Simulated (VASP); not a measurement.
# PrHg (P1) in VASP: further runs

PrHg is run at these levels: PBE; tasks: single point.

All numbers are computed with VASP 6.6.1; they aren't measurements. Logs are shortened: lines on timing, memory, paths and dates and some standing lists are left out, and cuts for length are marked.

**1. The cell of the first run**

The typed cell holds 2 atoms: a = 3.713 Å, b = 3.720 Å, c = 3.717 Å, α = 88.87°, β = 90.42°, γ = 90.23°.

**2. Single point, PBE, collinear spin, ferromagnetic start**

Contents of POSCAR:

```
PrHg
1.0
    3.7127370000     -0.0074440000     -0.0135900000
   -0.0074440000      3.7198130000      0.0366670000
   -0.0135900000      0.0366670000      3.7170610000
Pr Hg
1 1
Direct
    0.4922900000      0.4492800000      0.5725600000
    0.9842620000      0.0127120000      0.0078710000
```

Contents of INCAR.step1:

```
SYSTEM = PrHg
PREC = Accurate ; ENCUT = 520
EDIFF = 1E-6 ; ISMEAR = -1
SIGMA = 0.1 ; LREAL = .False.
LASPH = .True. ; NELM = 150
ALGO = Normal ; ISIF = 2
LWAVE = .False. ; LCHARG = .True.
ISPIN = 2 ; MAGMOM = 2.5 0.05
LMAXMIX = 6 ; GGA = PE
NBANDS = 24
```

Contents of KPOINTS.step1:

```
regular mesh
0
Gamma
  5 5 5
  0 0 0
```

Contents of INCAR.step2:

```
SYSTEM = PrHg
PREC = Accurate ; ENCUT = 520
EDIFF = 1E-6 ; ISMEAR = -5
SIGMA = 0.1 ; LREAL = .False.
LASPH = .True. ; NELM = 150
ALGO = Normal ; ISIF = 2
LWAVE = .False. ; LCHARG = .False.
ISPIN = 2 ; MAGMOM = 2.5 0.05
LORBIT = 11 ; LMAXMIX = 6
GGA = PE ; NEDOS = 1001
ICHARG = 11
```

Contents of KPOINTS.step2:

```
regular mesh
0
Gamma
  8 8 8
  0 0 0
```

Potentials or basis: VASP PAW PBE potentials, release 64 (Pr, Hg).

Started as:

```console
cat potpaw_PBE.64/Pr/POTCAR potpaw_PBE.64/Hg/POTCAR > POTCAR
cp INCAR.step1 INCAR
cp KPOINTS.step1 KPOINTS
mpirun -np 1 vasp_std > vasp.out
cp INCAR.step2 INCAR
cp KPOINTS.step2 KPOINTS
mpirun -np 1 vasp_std > vasp.out
```

OUTCAR:

```text
SYSTEM = PrHg
   PREC = Accurate
   ENCUT = 520
   EDIFF = 1E-6
   ISMEAR = -5
   LREAL = .False.
   LASPH = .True.
   NELM = 150
   ISIF = 2
   ISPIN = 2
   LORBIT = 11
   GGA = PE
   ICHARG = 11

 ion  position               nearest neighbor table
   1  0.492  0.449  0.573-   2 2.91   2 2.95   2 3.23   2 3.25   2 3.26   2 3.28   2 3.46   2 3.49

   2  0.984  0.013  0.008-   1 2.91   1 2.95   1 3.23   1 3.25   1 3.26   1 3.28   1 3.46   1 3.49

  LATTYP: Found a triclinic cell.
 ALAT       =     3.7200011609
 B/A-ratio  =     1.3996804929
 C/A-ratio  =     1.7353300566
 COS(alpha) =     0.0019562738
 COS(beta)  =     0.5852940211
 COS(gamma) =     0.7003652254

  Lattice vectors:

 A1 = (   0.0074440000,  -3.7198130000,  -0.0366670000)
 A2 = (  -0.0061460000,  -3.6831460000,   3.6803940000)
 A3 = (  -3.6917030000,  -3.7490360000,  -3.7401380000)

Analysis of symmetry for initial positions (statically):
=====================================================================
 Subroutine PRICEL returns:
 Original cell was already a primitive cell.

 Routine SETGRP: Setting up the symmetry group for a
 triclinic supercell.

 Subroutine GETGRP returns: Found  1 space group operations
 (whereof  1 operations were pure point group operations)
 out of a pool of  2 trial point group operations.

The static configuration has the point symmetry C_1 .

Analysis of symmetry for dynamics (positions and initial velocities):
=====================================================================
 Subroutine PRICEL returns:
 Original cell was already a primitive cell.

 Routine SETGRP: Setting up the symmetry group for a
 triclinic supercell.

 Subroutine GETGRP returns: Found  1 space group operations
 (whereof  1 operations were pure point group operations)
 out of a pool of  2 trial point group operations.

The dynamic configuration has the point symmetry C_1 .

Analysis of structural, dynamic, and magnetic symmetry:
=====================================================================
 Subroutine PRICEL returns:
 Original cell was already a primitive cell.

 Routine SETGRP: Setting up the symmetry group for a
 triclinic supercell.

 Subroutine GETGRP returns: Found  1 space group operations
 (whereof  1 operations were pure point group operations)
 out of a pool of  2 trial point group operations.

The overall configuration has the point symmetry C_1 .

 Subroutine INISYM returns: Found  1 space group operations
 (whereof  1 operations are pure point group operations),
 and found     1 'primitive' translations

----------------------------------------------------------------------------------------

                                     Primitive cell

  volume of cell :      51.3293

  direct lattice vectors                    reciprocal lattice vectors
     3.712737000 -0.007444000 -0.013590000     0.269347722  0.000529357  0.000979544
    -0.007444000  3.719813000  0.036667000     0.000529357  0.268857901 -0.002650217
    -0.013590000  0.036667000  3.717061000     0.000979544 -0.002650217  0.269059477

  length of vectors
     3.712769335  3.720001161  3.717266689     0.269350023  0.268871484  0.269074312

  position of ions in fractional coordinates (direct lattice)
     0.492290000  0.449280000  0.572560000
     0.984262000  0.012712000  0.007871000

  ion indices of the primitive-cell ions
   primitive index   ion index
                 1           1
                 2           2

----------------------------------------------------------------------------------------

 KPOINTS: regular mesh

Automatic generation of k-mesh.
 Grid dimensions read from file:
 generate k-points for:    8    8    8

 Generating k-lattice:

  Cartesian coordinates                     Fractional coordinates (reciprocal lattice)
     0.033668465  0.000066170  0.000122443     0.125000000 -0.000000000 -0.000000000
     0.000066170  0.033607238 -0.000331277    -0.000000000  0.125000000  0.000000000
     0.000122443 -0.000331277  0.033632435    -0.000000000  0.000000000  0.125000000

  Length of vectors
     0.033668753  0.033608935  0.033634289

  Shift w.r.t. Gamma in fractional coordinates (k-lattice)
     0.000000000  0.000000000  0.000000000

 TETIRR: Found   1536 inequivalent tetrahedra from     3072

 Subroutine IBZKPT returns following result:
 ===========================================

 Found    260 irreducible k-points:

 Following reciprocal coordinates:
            Coordinates               Weight
  0.000000  0.000000  0.000000      1.000000
  0.125000  0.000000 -0.000000      2.000000
  0.250000  0.000000 -0.000000      2.000000
  0.375000  0.000000  0.000000      2.000000
  0.500000  0.000000 -0.000000      1.000000
  0.000000  0.125000  0.000000      2.000000
[... 16 lines left out ...]
  0.125000  0.375000 -0.000000      2.000000
  0.250000  0.375000  0.000000      2.000000
 [... further k-points ...]
   k-points           NKPTS =    260   k-points in BZ     NKDIM =    260   number of bands    NBANDS=     17
   number of dos      NEDOS =   1001   number of ions     NIONS =      2
   total plane-waves  NPLWV =  21952
   dimension x,y,z NGX =    28 NGY =   28 NGZ =   28
   dimension x,y,z NGXF=    56 NGYF=   56 NGZF=   56
   ions per type =               1   1
   NGX,Y,Z   is equivalent  to a cutoff of  12.54, 12.51, 12.52 a.u.
   NGXF,Y,Z  is equivalent  to a cutoff of  25.08, 25.03, 25.04 a.u.
 SYSTEM =  PrHg
   PREC   = accura    normal or accurate (medium, high low for compatibility)
   ISTART =      0    job   : 0-new  1-cont  2-samecut
   ICHARG =     11    charge: 1-file 2-atom 10-const
   ISPIN  =      2    spin polarized calculation?
   LNONCOLLINEAR =      F non collinear calculations
   LSORBIT =      F    spin-orbit coupling
   LASPH  =      T    aspherical Exc in radial PAW
   ENCUT  =  520.0 eV  38.22 Ry    6.18 a.u.   6.90  6.92  6.91*2*pi/ulx,y,z
   NELM   =    150;   NELMIN=  2; NELMDL=  0     # of ELM steps
   EDIFF  = 0.1E-05   stopping-criterion for ELM
   LREAL  =      F    real-space projection
[... 7 lines left out ...]
   TEBEG  =    0.0;   TEEND  =   0.0 temperature during run
   PSTRESS=    0.0 pullay stress
   NELECT =      25.0000    total number of electrons
   NUPDOWN=      -1.0000    fix difference up-down
   EMIN   =  10.00;   EMAX   =-10.00  energy-range for DOS
   EFERMI =   0.00;   METHOD = LEGACY
   ISMEAR =    -5;   SIGMA  =   0.10  broadening in eV -4-tet -1-fermi 0-gaus
   EFERMI_NEDOS =   21; number of points for ismear=-14 and -15
   IALGO  =     38    algorithm
   IMIX   =      4    mixing-type and parameters
     AMIX     =   0.40;   BMIX     =  1.00
     AMIX_MAG =   1.60;   BMIX_MAG =  1.00
  volume/ion in A,a.u.               =      25.66       173.19
  Fermi-wavevector in a.u.,A,eV,Ry     =   1.288051  2.434064 22.573093  1.659076
  Thomas-Fermi vector in A             =   2.420028
   LORBIT       =     11    0 simple, 1 ext, 2 COOP (PROOUT), +10 PAW based schemes
   GGA     = PE    functional components
   LHFCALC =     F    Hartree Fock is set to
   AEXX    =    0.0000 exact exchange contribution
   IVDW    =     0    specifies the selected vdW correction
   LEPSILON=     F    determine dielectric tensor
   LRPA    =     F    only Hartree local field effects (RPA)
 spin polarized calculation
 Fermi weights with tetrahedron method with Bloechl corrections
  energy-cutoff  :      520.00
  volume of cell :       51.33
 maximum number of plane-waves:      1402

 number of electron      24.9999994 magnetization       2.7389903

 Free energy of the ion-electron system (eV)
  ---------------------------------------------------
  ext. energy  EPLUGINS =         0.00000000
  ---------------------------------------------------
  free energy    TOTEN  =        -6.32744424 eV

  energy without entropy =       -6.32744424  energy(sigma->0) =       -6.32744424

 E-fermi :   5.9317     XC(G=0): -10.8956

 val. band max:        6.1532574739   @ k =   0.0000   0.5000   0.5000
 cond. band min:       5.6255729444   @ k =   0.5000   0.3750   0.5000
 fundamental gap:     -0.5276845295
 Fermi energy:         5.9316649792

 spin component 1

 k-point     1 :       0.0000    0.0000    0.0000
  band No.  band energies     occupation
      1     -30.0675      1.00000
      2     -11.9374      1.00000
      3     -11.9050      1.00000
      4     -11.8624      1.00000
      5      -2.0571      1.00000
      6      -1.9809      1.00000
[... 9 lines left out ...]
     16       6.3291      0.00000
     17       6.5413      0.00000
[... 441 lines left out ...]
 k-point    24 :       0.2500    0.3750    0.0000
  band No.  band energies     occupation
      1     -29.9999      1.00000
      2     -12.4565      1.00000
      3     -12.2071      1.00000
      4     -11.8181      1.00000
      5      -1.8384      1.00000
      6      -1.7123      1.00000
[... 9 lines left out ...]
     16       6.4427      0.00000
     17       6.5204      0.00000

 [... further k-points ...]

 spin component 2

 k-point     1 :       0.0000    0.0000    0.0000
  band No.  band energies     occupation
      1     -28.9767      1.00000
      2     -11.0784      1.00000
      3     -11.0554      1.00000
      4     -10.9820      1.00000
      5      -1.9977      1.00000
      6      -1.9267      1.00000
[... 9 lines left out ...]
     16       7.5061      0.00000
     17       7.9685      0.00000
[... 441 lines left out ...]
 k-point    24 :       0.2500    0.3750    0.0000
  band No.  band energies     occupation
      1     -28.9059      1.00000
      2     -11.6087      1.00000
      3     -11.3659      1.00000
      4     -10.9409      1.00000
      5      -1.7927      1.00000
      6      -1.6589      1.00000
[... 9 lines left out ...]
     16       7.6485      0.00000
     17       7.8790      0.00000

 [... further k-points ...]
[... 5 lines left out ...]
  --------------------------------------------------------------------------------------
  -------------------------------------------------------------------------------------
  Total        2.7702826      2.1463788      2.1299722     -0.0935063     -0.8593225      0.2130419
  in kB       86.4707836     66.9964357     66.4843255     -2.9186765    -26.8226380      6.6498277
  external PRESSURE =      73.3171816 kB  Pullay stress =       0.0000000 kB

 VOLUME and BASIS-vectors are now :
 -----------------------------------------------------------------------------
  energy-cutoff  :      520.00
  volume of cell :       51.33
      direct lattice vectors                 reciprocal lattice vectors
     3.712737000 -0.007444000 -0.013590000     0.269347722  0.000529357  0.000979544
    -0.007444000  3.719813000  0.036667000     0.000529357  0.268857901 -0.002650217
    -0.013590000  0.036667000  3.717061000     0.000979544 -0.002650217  0.269059477

 POSITION                                       TOTAL-FORCE (eV/Angst)
 -----------------------------------------------------------------------------------
      1.81662      1.68857      2.13802        -0.150819      0.977961     -0.989730
      3.65410      0.04025      0.01635         0.150819     -0.977961      0.989730
 -----------------------------------------------------------------------------------
    total drift:                               -0.003761      0.006965     -0.004932

  FREE ENERGIE OF THE ION-ELECTRON SYSTEM (eV)
  ---------------------------------------------------
  free  energy   TOTEN  =        -6.3274442375 eV

  energy  without entropy=       -6.3274442375  energy(sigma->0) =       -6.32744424

 total charge

# of ion       s       p       d       f       tot
--------------------------------------------------
    1        1.983   5.332   0.544   2.194  10.053
    2        0.952   0.477   9.228   0.000  10.656
--------------------------------------------------
tot          2.934   5.809   9.771   2.194  20.709

 magnetization (x)

# of ion       s       p       d       f       tot
--------------------------------------------------
    1       -0.014  -0.033   0.129   2.097   2.180
    2       -0.010   0.040   0.005   0.000   0.034
--------------------------------------------------
tot         -0.024   0.007   0.134   2.097   2.214
```

It took 7.3 min on 1 thread of AMD EPYC 9R45 (Zen 5), shared host; peak memory 0.48 GiB.

Results:

```
Net moment                                            : 2.74 μB per cell
Site moments                                          : Pr +2.18; Hg +0.03 μB
Valence electrons inside the program's atomic spheres : Pr 10.05; Hg 10.66
```

Levels at points of the mesh, in eV from the Fermi level:
Spin up:
```
           k point  band 10  band 11  band 12  band 13  band 14  band 15  band 16  band 17
(0.00, 0.00, 0.00)    -7.32    -0.28    -0.20    -0.15     0.06     0.08     0.40     0.61
(0.50, 0.00, 0.00)    -4.50    -3.07    -0.17    -0.08     0.04     0.09     0.28     0.79
(0.00, 0.50, 0.00)    -4.59    -3.03    -0.16    -0.04     0.03     0.12     0.50     0.56
(0.50, 0.50, 0.00)    -4.89    -0.32    -0.29    -0.11     0.00     0.11     0.58     0.86
(0.00, 0.00, 0.50)    -4.58    -3.02    -0.17    -0.02     0.03     0.12     0.49     0.55
(0.50, 0.00, 0.50)    -4.88    -0.31    -0.28    -0.11    -0.02     0.12     0.57     0.84
(0.00, 0.50, 0.50)    -4.76    -0.30    -0.14    -0.13    -0.08     0.10     0.48     0.59
(0.50, 0.50, 0.50)    -3.24    -2.32    -2.21    -1.67    -0.13    -0.08     0.46     0.58
```
Spin down:
```csv
k point,band 9,band 10,band 11,band 12,band 13,band 14
"(0.00, 0.00, 0.00)",-7.30,-7.23,0.40,0.67,1.54,1.54
"(0.50, 0.00, 0.00)",-7.31,-4.30,-2.61,0.65,1.29,1.45
"(0.00, 0.50, 0.00)",-7.29,-4.38,-2.58,0.63,1.37,1.49
"(0.50, 0.50, 0.00)",-6.98,-4.73,0.34,0.42,1.36,1.65
"(0.00, 0.00, 0.50)",-7.29,-4.38,-2.58,0.63,1.37,1.50
"(0.50, 0.00, 0.50)",-6.98,-4.72,0.35,0.41,1.38,1.64
"(0.00, 0.50, 0.50)",-6.97,-4.60,0.22,0.38,1.41,1.55
"(0.50, 0.50, 0.50)",-6.95,-2.98,-2.03,-1.87,-1.29,1.59
```

Caveat: the magnetic or orbital state may not be the lowest; spin-orbit coupling is left out, which moves the levels of the heavy elements; semilocal functionals describe open f shells poorly, which spoils levels, moments and volumes.

**3. Single point, PBE**

POSCAR is that of step 2.

Contents of INCAR.step1:

```
SYSTEM = PrHg
PREC     = Accurate       ! precision mode
ENCUT    = 520            ! plane-wave cutoff, eV
EDIFF    = 1E-6           ! SCF threshold, eV
ISMEAR   = -1             ! smearing method
SIGMA    = 0.1            ! smearing width, eV
LREAL    = .False.        ! projectors in reciprocal space
LASPH    = .True.         ! aspherical terms in the spheres
NELM     = 100            ! most SCF steps
ALGO     = Normal         ! electronic algorithm
ISIF     = 2              ! what is computed and relaxed
LWAVE    = .False.        ! write WAVECAR
LCHARG   = .True.         ! write CHGCAR
LMAXMIX  = 6              ! l up to which the mixer works
GGA      = PE             ! functional
NBANDS   = 20             ! bands
```

Contents of KPOINTS.step1:

```
Automatic mesh
0
Gamma
  5 5 5
  0 0 0
```

Contents of INCAR.step2:

```
SYSTEM = PrHg
PREC     = Accurate       ! precision mode
ENCUT    = 520            ! plane-wave cutoff, eV
EDIFF    = 1E-6           ! SCF threshold, eV
ISMEAR   = -5             ! smearing method
SIGMA    = 0.1            ! smearing width, eV
LREAL    = .False.        ! projectors in reciprocal space
LASPH    = .True.         ! aspherical terms in the spheres
NELM     = 100            ! most SCF steps
ALGO     = Normal         ! electronic algorithm
ISIF     = 2              ! what is computed and relaxed
LWAVE    = .False.        ! write WAVECAR
LCHARG   = .False.        ! write CHGCAR
LMAXMIX  = 6              ! l up to which the mixer works
GGA      = PE             ! functional
LORBIT   = 11             ! projections on sites
NEDOS    = 2001           ! points of the DOS
ICHARG   = 11             ! starting density
```

Contents of KPOINTS.step2:

```
Automatic mesh
0
Gamma
  8 8 8
  0 0 0
```

Potentials or basis: VASP PAW PBE potentials, release 64 (Pr, Hg).

Started as:

```console
cat potpaw_PBE.64/Pr/POTCAR potpaw_PBE.64/Hg/POTCAR > POTCAR
cp INCAR.step1 INCAR
cp KPOINTS.step1 KPOINTS
mpirun -np 1 vasp_std > vasp.out
cp INCAR.step2 INCAR
cp KPOINTS.step2 KPOINTS
mpirun -np 1 vasp_std > vasp.out
```

It took 2.8 min on 1 thread of AMD EPYC 9R45 (Zen 5), shared host; peak memory 0.36 GiB.

Results (log left out):

```
Valence electrons inside the program's atomic spheres : Pr 9.84; Hg 10.69
```

Levels at points of the mesh, in eV from the Fermi level:
```tsv
k point	band 8	band 9	band 10	band 11	band 12	band 13	band 14	band 15	band 16
(0.00, 0.00, 0.00)	-7.52	-7.43	-7.41	-0.25	-0.08	0.04	0.07	0.07	0.08
(0.50, 0.00, 0.00)	-7.46	-7.43	-4.56	-3.03	-0.02	-0.01	0.04	0.15	0.18
(0.00, 0.50, 0.00)	-7.44	-7.42	-4.64	-3.00	-0.08	0.01	0.05	0.16	0.17
(0.50, 0.50, 0.00)	-7.68	-7.09	-4.95	-0.40	-0.38	0.03	0.06	0.07	0.28
(0.00, 0.00, 0.50)	-7.44	-7.41	-4.64	-3.00	-0.08	0.02	0.05	0.16	0.17
(0.50, 0.00, 0.50)	-7.68	-7.08	-4.94	-0.39	-0.38	0.03	0.06	0.07	0.28
(0.00, 0.50, 0.50)	-7.68	-7.07	-4.82	-0.48	-0.41	0.01	0.05	0.08	0.28
(0.50, 0.50, 0.50)	-7.07	-7.06	-3.29	-2.36	-2.24	-1.69	0.07	0.07	0.09
```

Caveat: spin-orbit coupling is left out, which moves the levels of the heavy elements; semilocal functionals describe open f shells poorly, which spoils levels, moments and volumes. Spin polarisation is off, so any magnetic state and its effect on volume and gap are missing.
